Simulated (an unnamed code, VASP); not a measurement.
**Zn2SeS in two plane-wave programs**

Aim: how closely do two programs agree when they are given the same cell, functional and k mesh? Of the first pair: The structure shown is the start of the unnamed-code relaxation below; VASP solves that cell, so the two are compared at the walk's first step.

Program: the unnamed code. Level of theory: plane waves, with VASP 6.6.1 beside it; LDA. Results are calculated unless marked as measured.

## Step 1: Set-up

The cell holds 16 atoms: 8 Zn, 4 S and 4 Se. Its edges and angles: a = 3.961 Å, b = 3.961 Å, c = 21.853 Å, α = 90.0°, β = 90.0°, γ = 90.0°. It derives from ZnS and ZnSe. As first built, before any earlier steps moved the atoms or strained the cell (in the runner's words): kind superlattice; a ZnS; b ZnSe; planes_each 8; in_plane_lattice_ang 5.6017; series ['offset ZnS ZnSe', 5.6017, 'in-plane lattice (Å)']. The structure's axis is c.

## Step 2: unnamed code: relaxation, LDA

The unnamed code runs on its PAW soft_1 files.

The two programs are compared at the cell with which this relaxation starts, whose forces are those of its first step.

Input file input.yaml:

```yaml
crystal:
  lattice:
    - [3.9610000562, 0.0, 0.0]
    - [0.0, 3.9610000562, 0.0]
    - [0.0, 0.0, 21.85324]
  atoms:
    - { symbol: Zn, position: [0.0, 0.0, 0.0] }
    - { symbol: S, position: [0.5, 0.0, 0.0593336503] }
    - { symbol: Zn, position: [0.5, 0.5, 0.1186673006] }
    - { symbol: S, position: [0.0, 0.5, 0.1780009509] }
    - { symbol: Zn, position: [0.0, 0.0, 0.2373346012] }
    - { symbol: S, position: [0.5, 0.0, 0.2966682515] }
    - { symbol: Zn, position: [0.5, 0.5, 0.3560019018] }
    - { symbol: S, position: [0.0, 0.5, 0.4153355521] }
    - { symbol: Zn, position: [0.0, 0.0, 0.4746692024] }
    - { symbol: Se, position: [0.5, 0.0, 0.5403355521] }
    - { symbol: Zn, position: [0.5, 0.5, 0.6060019018] }
    - { symbol: Se, position: [0.0, 0.5, 0.6716682515] }
    - { symbol: Zn, position: [0.0, 0.0, 0.7373346012] }
    - { symbol: Se, position: [0.5, 0.0, 0.8030009509] }
    - { symbol: Zn, position: [0.5, 0.5, 0.8686673006] }
    - { symbol: Se, position: [0.0, 0.5, 0.9343336503] }
kpoints:
  mp_grid: { grid: [6, 6, 2] }
scf:
  occupations: { method: fermi_dirac, width: 0.02 }
  n_extra_bands: 16
hamiltonian:
  xc: lda
  pseudopotentials: { kind: paw, paw: { folder: soft_1 }, xc_functional: pbe }
output:
  forces: true
relax:
  f_tol: 0.03
  max_steps: 40
  cell: { fix: [a, b, angles] }
```

Launch:

```bash
$ dft run input.yaml --threads 4 --pin off --max-ram 11264MiB --backend cpu --events-out ev --progress --plain --runs-dir out
```

Numbers of over 12 decimals in the logs are rounded to 6 here.

What it wrote:

```text
scf.n_extra_bands = 16 over 92 filled bands (N_el = 184.0): the run solves 108 bands
Engine: dft, x86_64-unknown-linux-gnu
Pseudopotentials: kind: paw
Pseudopotential: Zn, paw, valence charge 12, recommended cutoff 420 eV (normal), soft_1/Zn.paw
Pseudopotential: S, paw, valence charge 6, recommended cutoff 420 eV (normal), soft_1/S.paw
Pseudopotential: Se, paw, valence charge 16, recommended cutoff 420 eV (normal), soft_1/Se.paw
Functional definition: SPW92
  exchange = slater_x
  correlation = pw_c
Crystal: 16 atoms, lattice volume = 342.867 Å³
Basis set: ecut = 420 eV, 6745 PW (Γ)
Bands: 108, of which v1, the nominal top of the filled ones, is band 92 counted from 1 (91 counted from 0)
Symmetry: 8 space group operations
Space group: P-4m2 (ITA 115), of the structure as read, at distance tolerance 7.0e-5 Å
k-points: 20 of 72
Non-local potential: Zn, projectors of the file, l = 0: 2, l = 1: 2, l = 2: 3, l = 3: 1
Non-local potential: S, projectors of the file, l = 0: 2, l = 1: 2, l = 2: 1
Non-local potential: Se, projectors of the file, l = 0: 2, l = 1: 2, l = 2: 3, l = 3: 1
PAW form: soft (Blöchl's): semilocal exchange-correlation on the pseudo side does not see the compensation charge
PAW frozen core: Zn, regenerated for the run's functional, and the local potential with it (the file was generated under x = pbe(κ = 0.804, μ = 0.219515), c = pbe(β = 0.066725))
PAW frozen core: S, regenerated for the run's functional, and the local potential with it (the file was generated under x = pbe(κ = 0.804, μ = 0.219515), c = pbe(β = 0.066725))
PAW frozen core: Se, regenerated for the run's functional, and the local potential with it (the file was generated under x = pbe(κ = 0.804, μ = 0.219515), c = pbe(β = 0.066725))
PAW one-centre angular grid: Zn, 590 points (default); XC on 64 Gauss nodes
PAW one-centre angular grid: S, 110 points (default); XC on 64 Gauss nodes
PAW one-centre angular grid: Se, 590 points (default); XC on 64 Gauss nodes
Initial density: superposition of atomic densities (chi_scale 0.1, normalization cell, long waves of neutral atoms (reshape's long-wave potential 2.31 eV rms, cloud 2.42 Å wide))
Initial wavefunctions: pseudopotential atomic-orbital guess
Functional: x = slater, c = lda
SCF iter   1: F=—  HF=-50994.818133 eV  |F-HF|=—  |Δ(HF+E_count)|=         —  Δρ=5.23e-2  dr2=6.07e0  ethr=3.10e-3  ⟨swp⟩=6.9  Hψ=9175  notcnv=0  defer=18
preconditioner: auto → Resta (q_TF=auto, 2.459 Å⁻¹)  ε∞=5.8  [insulator: Δε(μ)=1.134 eV  Ē_g=11.034 eV  σ=0.020 eV  W_gap=1.00  n_scr=96 (ndim 8)  ℏωp=24.1 eV  f_vac=0.018  D(μ)=0.00/eV (n_scr^D=0)  ε∞_Penn≈5.8]
SCF iter   2: F=—  HF=-50993.099423 eV  |F-HF|=—  |Δ(HF+E_count)|=    1.72e0  Δρ=1.67e-2  dr2=7.14e-1  ethr=3.10e-3  ⟨swp⟩=2.2  Hψ=3923  notcnv=0  defer=181
SCF iter   3: F=—  HF=-50992.785068 eV  |F-HF|=—  |Δ(HF+E_count)|=   3.14e-1  Δρ=1.10e-2  dr2=3.14e-1  ethr=3.88e-4  ⟨swp⟩=2.0  Hψ=3920  notcnv=0  defer=181
SCF iter   4: F=—  HF=-50992.716993 eV  |F-HF|=—  |Δ(HF+E_count)|=   6.81e-2  Δρ=4.23e-3  dr2=3.57e-2  ethr=1.71e-4  ⟨swp⟩=2.9  Hψ=3634  notcnv=0  defer=181
SCF iter   5: F=—  HF=-50992.720159 eV  |F-HF|=—  |Δ(HF+E_count)|=   3.17e-3  Δρ=7.12e-4  dr2=3.05e-3  ethr=1.94e-5  ⟨swp⟩=2.0  Hψ=4414  notcnv=0  defer=181
SCF iter   6: F=—  HF=-50992.718118 eV  |F-HF|=—  |Δ(HF+E_count)|=   2.04e-3  Δρ=4.71e-4  dr2=5.11e-4  ethr=1.66e-6  ⟨swp⟩=2.0  Hψ=3846  notcnv=0  defer=181
SCF iter   7: F=—  HF=-50992.718352 eV  |F-HF|=—  |Δ(HF+E_count)|=   2.33e-4  Δρ=2.87e-4  dr2=1.93e-4  ethr=2.78e-7  ⟨swp⟩=2.0  Hψ=3259  notcnv=0  defer=181
SCF iter   8: F=—  HF=-50992.718332 eV  |F-HF|=—  |Δ(HF+E_count)|=   1.94e-5  Δρ=1.43e-4  dr2=4.32e-5  ethr=1.05e-7  ⟨swp⟩=2.0  Hψ=3251  notcnv=0  defer=181
SCF iter   9: F=—  HF=-50992.718445 eV  |F-HF|=—  |Δ(HF+E_count)|=   1.12e-4  Δρ=3.72e-5  dr2=2.61e-6  ethr=2.35e-8  ⟨swp⟩=2.0  Hψ=3259  notcnv=0  defer=181
SCF iter  10: F=—  HF=-50992.718446 eV  |F-HF|=—  |Δ(HF+E_count)|=   1.61e-6  Δρ=9.70e-6  dr2=1.82e-7  ethr=1.42e-9  ⟨swp⟩=2.0  Hψ=3529  notcnv=0  defer=181
SCF iter  11: F=-50992.718446 eV  HF=-50992.718446 eV  |F-HF|=1.90e-8  |Δ(HF+E_count)|=   6.34e-8  Δρ=2.21e-6  dr2=1.25e-8  ethr=5.43e-11  ⟨swp⟩=5.0  Hψ=8039  notcnv=0
SCF 1 converged in 11 iterations: F = -50992.718446 eV  dr2 = 1.25e-8
  greatest PAW one-centre occupation: 1.000 electrons in one spin orbital (limit 2), on the Se atom at site 13 (counted from 0), in its partial waves of l = 2
relax step   1: F+E_penalty+E_count = -50992.71844627 eV  Δ(F+E_penalty+E_count) = +0.000e0 eV  max|allowed force component| = 4.125e-2 eV/Å  Δτ_max = 0.0000 Å  P = -4.572 GPa  Ω = 342.867 Å³  fix = [a, b, alpha, beta, gamma]  reactions: a -4.898, b -4.898 GPa  (11 SCF iters, dr2 threshold 1.00e-7 eV, accepted)
[...]
relax step   3: F+E_penalty+E_count = -50992.92001932 eV  Δ(F+E_penalty+E_count) = -1.810e-2 eV  max|allowed force component| = 1.185e-2 eV/Å  Δτ_max = 0.0388 Å  P = -1.669 GPa  Ω = 327.050 Å³  energy of the carried Pulay correction = +4.592e-3 eV  fix = [a, b, alpha, beta, gamma]  reactions: a -2.528, b -2.528 GPa  (7 SCF iters, dr2 threshold 1.60e-6 eV, accepted)
[...]
relax step   4: F+E_penalty+E_count = -50992.92006768 eV  Δ(F+E_penalty+E_count) = -4.836e-5 eV  max|allowed force component| = 1.115e-3 eV/Å  Δτ_max = 0.0047 Å  P = -1.708 GPa  Ω = 327.246 Å³  energy of the carried Pulay correction = +4.534e-3 eV  fix = [a, b, alpha, beta, gamma]  reactions: a -2.564, b -2.564 GPa  (7 SCF iters, dr2 threshold 6.29e-9 eV, accepted)
[...]
relax step   5: F+E_penalty+E_count = -50992.91568861 eV  Δ(F+E_penalty+E_count) = +4.379e-3 eV  max|allowed force component| = 1.044e-3 eV/Å  Δτ_max = 0.0000 Å  P = -1.709 GPa  Ω = 327.246 Å³  fix = [a, b, alpha, beta, gamma]  reactions: a -2.563, b -2.563 GPa  stress off target by 3.88e-4 GPa on what of the cell is left free  SCF on the basis re-selected at this cell (its energy is not comparable with the rows above)  (8 SCF iters)
basis re-selected at this cell: Δ(F+E_penalty+E_count) = +4.379e-3 eV, ΔP = -0.001 GPa vs the last step (what re-selecting the basis moved, of the pressure what is left beyond the Pulay correction that the steps carried, after the strain that the cell walked since its last selection, with what the two solves' SCF thresholds leave and, on support functions, any second-order correction that the steps lacked; it is no measure of the basis error at this ecutwfc). The dense FFT grid was sized anew with the basis: this SCF ran on 27×27×144 points, the steps before it on 27×27×150, so part of this shift can come from that change (see relax.cell in the input reference). [rest of the remark cut]
SCF converged after 8 iterations
Free energy (F): -50992.915689 eV
Harris-Foulkes:  -50992.915689 eV  (|F-HF|=7.28e-12)
Internal energy: -50992.915689 eV  (E = F + TS)
E sigma→0 (E₀):  -50992.915689 eV
Fermi energy:    7.218524 eV
--- Per-component energies (eV) ---
  E_band       = -1542.700493
  E_kinetic    = 2059.635701
  E_local      = -32692.079064  (includes V_loc(G=0)·N_el)
  E_nonlocal   = 5317.859029
  E_hartree    = 14540.232746
  E_xc         = -1316.913864
  E_vxc        = -1111.130543  (∫ρ·V_xc dr)
  E_paw        = -25092.562124  (= ΣΔE_a)
  E_vpaw       = -4197.447709  (= ΣTr[D̂ρ^β])
  E_aug_tail   = -0.003560  (compensation charges beyond the density's cutoff)
  E_ewald      = -13831.023931
  E_core_change = 21.939378  (= ΣΔE_core)
  E_smearing   = -0.000000  (= −TS)
  E_closure    = -0.000000  (closes the sum)
  Σ components = -50992.915689   (vs F -50992.915689, Δ=0.00e0)
--- Forces (eV/Å), atoms counted from 1 ---
  atom   1  Zn     0.00000000     0.00000000     0.00104404
  atom   2  S     -0.00000000     0.00000000    -0.00037128
  atom   3  Zn     0.00000000     0.00000000     0.00055725
  atom   4  S     -0.00000000     0.00000000    -0.00041539
  atom   5  Zn     0.00000000     0.00000000    -0.00000000
  atom   6  S     -0.00000000     0.00000000     0.00041539
  atom   7  Zn     0.00000000     0.00000000    -0.00055725
  atom   8  S     -0.00000000     0.00000000     0.00037128
  atom   9  Zn     0.00000000     0.00000000    -0.00104404
  atom  10  Se    -0.00000000     0.00000000    -0.00023115
  atom  11  Zn     0.00000000     0.00000000    -0.00049755
  atom  12  Se    -0.00000000     0.00000000     0.00076082
  atom  13  Zn     0.00000000     0.00000000    -0.00000000
  atom  14  Se    -0.00000000     0.00000000    -0.00076082
  atom  15  Zn     0.00000000     0.00000000     0.00049755
  atom  16  Se    -0.00000000     0.00000000     0.00023115
  max |Σ_I F_I| component: 1.70e-15 eV/Å
--- Stress (GPa, compression-positive) ---
       -2.562959       0.000000      -0.000000
        0.000000      -2.562959       0.000000
       -0.000000       0.000000      -0.000388
  P = ⅓ Tr σ = -1.7088 GPa (-17.088 kbar)
--- Relaxed structure (4 steps of the walk, 4 accepted, 1 SCFs on fresh bases) ---
  F+E_penalty+E_count = -50992.91568861 eV   max|allowed force component| = 1.044e-3 eV/Å   (the final SCF, on the basis selected at the relaxed cell)
  cell:  # Å, volume = 327.2456 Å³
    - [3.9610000562, 0.0, 0]
    - [0.0, 3.9610000562, 0.0]
    - [0, 0.0, 20.857590]
  atoms:
    - { symbol: Zn, position: [0, 0.0, 0.00196164] }
    - { symbol: S, position: [0.500000, 0.0, 0.060901] }
    - { symbol: Zn, position: [0.500000, 0.500000, 0.119801] }
    - { symbol: S, position: [0, 0.500000, 0.178557] }
    - { symbol: Zn, position: [0, 0.0, 0.237335] }
    - { symbol: S, position: [0.500000, 0.0, 0.296112] }
    - { symbol: Zn, position: [0.500000, 0.500000, 0.354868] }
    - { symbol: S, position: [0, 0.500000, 0.413768] }
    - { symbol: Zn, position: [0, 0.0, 0.472708] }
    - { symbol: Se, position: [0.500000, 0.0, 0.538870] }
    - { symbol: Zn, position: [0.500000, 0.500000, 0.604921] }
    - { symbol: Se, position: [0, 0.500000, 0.671134] }
    - { symbol: Zn, position: [0, 0.0, 0.737335] }
    - { symbol: Se, position: [0.500000, 0.0, 0.803536] }
    - { symbol: Zn, position: [0.500000, 0.500000, 0.869748] }
    - { symbol: Se, position: [0, 0.500000, 0.935799] }
```

Wall time 87 s (4 threads of AMD EPYC 7B13 (Zen 3), shared host); peak memory 1.3 GiB.

(Continued in part 2 of 2.)

[Lines on the potential files, build, host, timing and source positions are cut from VASP's logs without a mark.]

[Logs are printed without paths, hosts, clocks, repeated set-up lines and the standing remarks that a program may print on its own settings, such as how far it seeks lower states.]

[Hosts, paths, dates, database ids (printed as entryN), source tags and the programs' standing remarks are cut or masked in the printed files.]

[VASP runs that did not converge can be left out without a line of their own.]
